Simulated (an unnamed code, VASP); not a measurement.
# Cross-check of ZrP2O2 (blue phosphorene under 1T-ZrO2, AB) between VASP and the unnamed code, part 2 of 2

Wanted: the spread between two codes on one cell, functional and k mesh. Of the first pair: The structure shown is the start of the unnamed-code relaxation below; VASP solves that cell, so the two are compared at the walk's first step.

VASP 6.6.1 and the unnamed code.

So far: Set-up; the unnamed code: relaxation, LDA.

### 3. VASP: single point, LDA, start cell, pair 1

Level of this step: LDA; plane waves and PAW (P, O, Zr_sv) (VASP).

The same cell, functional (in two slightly different forms), mesh and smearing now go to VASP, with its own data sets.

Lines of VASP's logs that name or quote its potential files are left out.

File INCAR:

```
SYSTEM = ZrP2O2
PREC = Accurate
ENCUT = 520
EDIFF = 1E-06
NELM = 120
ISMEAR = -1
SIGMA = 0.05
LREAL = .FALSE.
ALGO = Normal
GGA = CA
NBANDS = 23
LASPH = .TRUE.
LORBIT = 11
LWAVE = .FALSE.
LCHARG = .FALSE.
ISIF = 2
LDIPOL = .TRUE.
IDIPOL = 3
DIPOL = 0.5 0.5 0.504
LVHAR = .TRUE.
GGA_COMPAT = .FALSE.
EFERMI = MIDGAP
NELMDL = -8
KPAR = 2
```

File POSCAR:

```
ZrP2O2
1.0
    3.2750000000      0.0000000000      0.0000000000
   -1.6375000000      2.8362330000      0.0000000000
    0.0000000000      0.0000000000     44.5563540000
P O Zr
2 2 1
Direct
    0.6666666667      0.3333333333      0.4241819248
    0.3333333333      0.6666666667      0.4520118500
    0.0000000000      0.0000000000      0.5204644886
    0.6666666667      0.3333333333      0.5758180752
    0.3333333333      0.6666666667      0.5481412819
```

File KPOINTS:

```
Automatic mesh
0
Gamma
12 12 1
0 0 0
```

The projector-augmented-wave data sets are P, O and Zr_sv (LDA family, release 64).

Command:

```bash
mpirun -np 2 vasp_std
```

Numbers of over 12 decimals in the logs are rounded to 6 here.

Log:

```text
[banner, memory and clock lines left out]
running    2 mpi-ranks, on    1 nodes
 distrk:  each k-point on    1 cores,    2 groups
 distr:  one band on    1 cores,    1 groups

 POSCAR found type information on POSCAR P O Zr
 POSCAR found :  3 types and       5 ions
 LDA part: xc-table for (Slater(with rela. corr.)+CA(PZ))
 , standard interpolation
 POSCAR, INCAR and KPOINTS ok, starting setup
 FFT: planning ... GRIDC
 FFT: planning ... GRID_SOFT
 FFT: planning ... GRID
 WAVECAR not read
 entering main loop
       N       E                     dE             d eps       ncg     rms          rms(c)
DAV:   1     0.284602084570E+03    0.28460E+03   -0.13656E+04  1090   0.108E+03
DAV:   2    -0.217280259633E+01   -0.28677E+03   -0.27454E+03  1361   0.256E+02
DAV:   3    -0.450286372778E+02   -0.42856E+02   -0.42482E+02  1338   0.101E+02
DAV:   4    -0.468601229193E+02   -0.18315E+01   -0.18252E+01  1310   0.196E+01
DAV:   5    -0.469120637182E+02   -0.51941E-01   -0.51918E-01  1273   0.274E+00
DAV:   6    -0.469131637119E+02   -0.11000E-02   -0.10998E-02  1256   0.436E-01
DAV:   7    -0.469131960717E+02   -0.32360E-04   -0.32359E-04  1280   0.635E-02
DAV:   8    -0.469131967242E+02   -0.65255E-06   -0.65232E-06  1264   0.986E-03    0.204E+01
DAV:   9    -0.416140218320E+02    0.52992E+01   -0.37448E+01   993   0.331E+01    0.104E+01
DAV:  10    -0.410664887360E+02    0.54753E+00   -0.52530E+00  1101   0.133E+01    0.596E+00
DAV:  11    -0.409651622497E+02    0.10133E+00   -0.81244E-01  1350   0.570E+00    0.174E+00
DAV:  12    -0.409481860575E+02    0.16976E-01   -0.13678E-01  1112   0.238E+00    0.696E-01
DAV:  13    -0.409475768710E+02    0.60919E-03   -0.12416E-02  1222   0.832E-01    0.167E-01
DAV:  14    -0.409473363648E+02    0.24051E-03   -0.14715E-03  1200   0.283E-01    0.415E-02
[...]
DAV:  20    -0.409475795246E+02   -0.56153E-04   -0.53128E-06   979   0.896E-03    0.230E-03
DAV:  21    -0.409476114211E+02   -0.31896E-04   -0.28020E-06   960   0.609E-03    0.175E-03
DAV:  22    -0.409476246275E+02   -0.13206E-04   -0.48528E-07   837   0.435E-03    0.135E-03
DAV:  23    -0.409476286985E+02   -0.40710E-05   -0.19861E-07   801   0.219E-03    0.587E-04
DAV:  24    -0.409476347627E+02   -0.60642E-05   -0.20310E-07   802   0.155E-03    0.317E-04
DAV:  25    -0.409476380597E+02   -0.32970E-05   -0.69550E-08   787   0.889E-04    0.178E-04
DAV:  26    -0.409476400506E+02   -0.19910E-05   -0.44414E-08   808   0.658E-04    0.148E-04
DAV:  27    -0.409476407714E+02   -0.72077E-06   -0.13276E-08   759   0.457E-04
   1 F= -.40947641E+02 E0= -.40947189E+02  d E =-.903570E-03
```

From OUTCAR (step 3):

```text
ion  position               nearest neighbor table
   1  0.667  0.333  0.424-   2 2.26   2 2.26   2 2.26
   2  0.333  0.667  0.452-   1 2.26   1 2.26   1 2.26
   3  0.000  0.000  0.520-   5 2.26   5 2.26   5 2.26
   4  0.667  0.333  0.576-   5 2.26   5 2.26   5 2.26
   5  0.333  0.667  0.548-   4 2.26   3 2.26   4 2.26   3 2.26   3 2.26   4 2.26

  LATTYP: Found a hexagonal cell.
 ALAT       =     3.2750000000
 C/A-ratio  =    13.6049935878

 Subroutine GETGRP returns: Found  6 space group operations
 (whereof  6 operations were pure point group operations)

The static configuration has the point symmetry C_3v.

 Found     19 irreducible k-points:

   k-points           NKPTS =     19   k-points in BZ     NKDIM =     19   number of bands    NBANDS=     23

   dimension x,y,z NGX =    24 NGY =   24 NGZ =  336
   dimension x,y,z NGXF=    48 NGYF=   48 NGZF=  672

   ENCUT  =  520.0 eV  38.22 Ry    6.18 a.u.   6.09  6.09 82.85*2*pi/ulx,y,z

   NELECT =      34.0000    total number of electrons

 k-points in reciprocal lattice and weights: Automatic mesh
   0.00000000  0.00000000  0.00000000       0.007
   0.08333333  0.00000000  0.00000000       0.042
   0.16666667 -0.00000000  0.00000000       0.042
   0.25000000 -0.00000000  0.00000000       0.042
   0.33333333 -0.00000000  0.00000000       0.042
   0.41666667 -0.00000000  0.00000000       0.042
   0.50000000 -0.00000000  0.00000000       0.021
   0.08333333  0.08333333  0.00000000       0.042
   0.16666667  0.08333333  0.00000000       0.083
[...]
0.33333333  0.25000000  0.00000000       0.083
   0.33333333  0.33333333  0.00000000       0.014

 dipolmoment           0.000000      0.000000      0.011839 electrons x Angstroem

 average (electrostatic) potential at core
       1 -93.2648       2 -93.2683       3 -80.6296       4 -80.5952       5 -89.1312

 E-fermi :  -3.8900

 k-point     1 :       0.0000    0.0000    0.0000
  band No.  band energies     occupation
    ...
     13      -6.7278      2.00000
     14      -6.7278      2.00000
     15      -4.4993      1.99999
     16      -4.2785      1.99915
     17      -4.2785      1.99915
     18      -2.8330      0.00000
     19      -2.8330      0.00000
     20      -1.9479      0.00000
     21      -0.6242      0.00000
     22      -0.3492      0.00000
    ...

 k-point     2 :       0.0833    0.0000    0.0000
  band No.  band energies     occupation
    ...
     13      -6.9573      2.00000
     14      -6.8104      2.00000
     15      -5.1691      2.00000
     16      -4.5280      1.99999
     17      -4.4376      1.99996
     18      -2.8888      0.00000
     19      -2.7002      0.00000
     20      -1.9446      0.00000
     21      -0.6157      0.00000
     22      -0.3019      0.00000
    ...

 k-point     3 :       0.1667   -0.0000    0.0000
  band No.  band energies     occupation
    ...
     13      -6.9942      2.00000
     14      -6.8538      2.00000
     15      -6.6954      2.00000
     16      -5.0660      2.00000
     17      -4.2920      1.99935
     18      -3.0449      0.00000
     19      -2.3549      0.00000
     20      -1.9050      0.00000
     21      -1.2843      0.00000
     22      -0.0457      0.00000
    ...

  Total       -7.0868009     -7.0867999    -11.0206318     -0.0000000      0.0000000      0.0000000
  in kB      -27.4345574    -27.4345535    -42.6632779     -0.0000000      0.0000000      0.0000000
  external PRESSURE =     -32.5107963 kB  Pullay stress =       0.0000000 kB

  energy-cutoff  :      520.00
  volume of cell :      413.87
      direct lattice vectors                 reciprocal lattice vectors
     3.275000000  0.000000000  0.000000000     0.305343511  0.176290171  0.000000000
    -1.637500000  2.836233000  0.000000000     0.000000000  0.352580342  0.000000000
     0.000000000  0.000000000 44.556354000     0.000000000  0.000000000  0.022443488

 POSITION                                       TOTAL-FORCE (eV/Angst)
 -----------------------------------------------------------------------------------
      1.63750      0.94541     18.90000         0.000000     -0.000000      0.312752
     -0.00000      1.89082     20.14000        -0.000000      0.000000     -0.242870
      0.00000      0.00000     23.19000         0.000000     -0.000000      4.107053
      1.63750      0.94541     25.65635         0.000000     -0.000000     -4.227279
     -0.00000      1.89082     24.42318        -0.000000      0.000000      0.050345
 -----------------------------------------------------------------------------------
    total drift:                                0.000000     -0.000000     -0.000258

  FREE ENERGIE OF THE ION-ELECTRON SYSTEM (eV)
  ---------------------------------------------------
  free  energy   TOTEN  =       -40.9476407714 eV

  energy  without entropy=      -40.9467372012  energy(sigma->0) =      -40.94718899

 vacuum level on the upper side and lower side of the slab         2.412         2.182

 total charge
# of ion       s       p       d       tot
------------------------------------------
    1        1.099   1.357   0.000   2.455
    2        1.100   1.353   0.000   2.453
    3        1.563   3.339   0.000   4.901
    4        1.561   3.339   0.000   4.901
    5        2.163   6.027   1.301   9.492
--------------------------------------------------
tot          7.486  15.414   1.301  24.202

[... 3 further parts left out ...]
```

### 4. Differences

Known differences besides the potentials themselves: the two LDA forms differ slightly; the unnamed code cuts the interaction across the vacuum, VASP repeats the sheet with a dipole correction (LDIPOL); the cutoff is 420 eV in the unnamed code and 520 eV in VASP; VASP's log shows a relativistic correction to its local exchange, the unnamed code's none. Total energies have different zeros and are not compared.

Forces (eV/Å; atoms numbered as in POSCAR):

| atom | unnamed code x, y, z | VASP x, y, z |
| --- | --- | --- |
| P1 | 0.000, 0.000, 0.237 | 0.000, 0.000, 0.313 |
| P2 | 0.000, 0.000, -0.168 | 0.000, 0.000, -0.243 |
| O3 | 0.000, 0.000, 4.156 | 0.000, 0.000, 4.107 |
| O4 | 0.000, 0.000, -4.274 | 0.000, 0.000, -4.227 |
| Zr5 | 0.000, 0.000, 0.048 | 0.000, 0.000, 0.050 |

The forces differ by 33 meV/Å r.m.s., which is 2.1 % of the r.m.s. force of 1.525 eV/Å (both taken over all components). Where the cell holds vacuum, a pressure given here is an average over it and none of the material.

### 5. The unnamed code: relaxation, LDA

This run makes the geometry at which the two programs are then compared.

The structure compared here is the end of the unnamed-code relaxation.

This is the run of step 2 again, met here at its other cell.

### 6. VASP: single point, LDA, relaxed cell, pair 2

The same cell, functional (in two slightly different forms), mesh and smearing now go to VASP, with its own data sets.

INCAR is that of step 3.

File POSCAR:

```
ZrP2O2
1.0
    3.2359223237      0.0000000000      0.0000000000
   -1.6179611619      2.8023909370      0.0000000000
    0.0000000000      0.0000000000     44.5563535856
P O Zr
2 2 1
Direct
    0.6666666667      0.3333333333      0.4322806634
    0.3333333333      0.6666666667      0.4599562501
    0.0000000000      0.0000000000      0.5216940900
    0.6666666667      0.3333333333      0.5639449905
    0.3333333333      0.6666666667      0.5427416361
```

KPOINTS is that of step 3.

Command:

```bash
mpirun -np 2 vasp_std
```

Log:

```text
[... set-up lines as in an earlier step ...]
 entering main loop
       N       E                     dE             d eps       ncg     rms          rms(c)
DAV:   1     0.294792206730E+03    0.29479E+03   -0.14165E+04  1106   0.110E+03
DAV:   2    -0.281805419483E+01   -0.29761E+03   -0.28615E+03  1375   0.256E+02
DAV:   3    -0.466145108069E+02   -0.43796E+02   -0.43469E+02  1363   0.102E+02
DAV:   4    -0.483775031295E+02   -0.17630E+01   -0.17552E+01  1259   0.196E+01
[...]
DAV:  25    -0.423776199435E+02   -0.38511E-05   -0.12349E-07   634   0.105E-03    0.336E-04
DAV:  26    -0.423776222598E+02   -0.23163E-05   -0.64880E-08   633   0.846E-04    0.168E-04
DAV:  27    -0.423776231529E+02   -0.89307E-06   -0.21941E-08   584   0.540E-04
   1 F= -.42377623E+02 E0= -.42377623E+02  d E =-.380911E-08
```

Hardware: 2 MPI ranks of Intel Xeon Platinum 8559C (Emerald Rapids), shared host.

Parts of OUTCAR (step 6):

```text
  Total        0.1700273      0.1700273     -0.0581105     -0.0000000      0.0000000      0.0000000
  in kB        0.6742063      0.6742063     -0.2304247     -0.0000000      0.0000000      0.0000000
  external PRESSURE =       0.3726627 kB  Pullay stress =       0.0000000 kB

 POSITION                                       TOTAL-FORCE (eV/Angst)
 -----------------------------------------------------------------------------------
      1.61796      0.93413     19.26085         0.000000      0.000000      0.081855
     -0.00000      1.86826     20.49397         0.000000      0.000000     -0.081955
      0.00000      0.00000     23.24479         0.000000      0.000000     -0.054329
      1.61796      0.93413     25.12733        -0.000000     -0.000000      0.052633
     -0.00000      1.86826     24.18259        -0.000000     -0.000000      0.001797
 -----------------------------------------------------------------------------------
    total drift:                                0.000000     -0.000000     -0.000349

  FREE ENERGIE OF THE ION-ELECTRON SYSTEM (eV)
  ---------------------------------------------------
  free  energy   TOTEN  =       -42.3776231529 eV

  energy  without entropy=      -42.3776231491  energy(sigma->0) =      -42.37762315

[... 1 part as in an earlier step ...]

[... 2 further parts left out ...]
[key lines of the parts left out:]
E-fermi :  -3.1454
```

### 7. Differences

Both answers:

```
              quantity  unnamed  VASP  difference
gap on the k mesh (eV)   1.831  1.869      -0.039
```

Forces (eV/Å; atoms numbered as in POSCAR):

| atom | unnamed code x, y, z | VASP x, y, z |
| --- | --- | --- |
| P1 | 0.000, 0.000, 0.000 | 0.000, 0.000, 0.082 |
| P2 | 0.000, 0.000, 0.000 | 0.000, 0.000, -0.082 |
| O3 | 0.000, 0.000, -0.001 | 0.000, 0.000, -0.054 |
| O4 | 0.000, 0.000, 0.001 | 0.000, 0.000, 0.053 |
| Zr5 | 0.000, 0.000, 0.000 | 0.000, 0.000, 0.002 |

The forces differ by 36 meV/Å r.m.s., where the r.m.s. force is 0.000 eV/Å in the unnamed code and 0.036 eV/Å in VASP: the atoms lie near their places of rest in the unnamed code, so a percentage would say little (all taken over all components). A gap on the mesh is an upper bound, since the band edges may lie between its points. Where the cell holds vacuum, a pressure given here is an average over it and none of the material.

### 8. Summary of results

| Quantity | Value |
| --- | --- |
| r.m.s. force difference (single point, LDA, start cell, pair 1) | 2.1 % of the r.m.s. force |
| r.m.s. force difference (single point, LDA, relaxed cell, pair 2) | 36 meV/Å |

In words: The r.m.s. force difference is 36 meV/Å (single point, LDA, relaxed cell, pair 2), beyond the 12 meV/Å picked in this series as the mark of a large difference. What causes the difference of the single point, LDA, relaxed cell, pair 2 pair stays open here. Such differences can come from data sets, numerical settings and the points named under the comparisons, not from the functional's error against experiment.

[Lines on the potential files, build, host, timing and source positions are cut from VASP's logs without a mark.]

[Logs are printed without paths, hosts, clocks, repeated set-up lines and the standing remarks that a program may print on its own settings, such as how far it seeks lower states.]

[Hosts, paths, dates, database ids (printed as entryN), source tags and the programs' standing remarks are cut or masked in the printed files.]

[VASP runs that did not converge can be left out without a line of their own.]
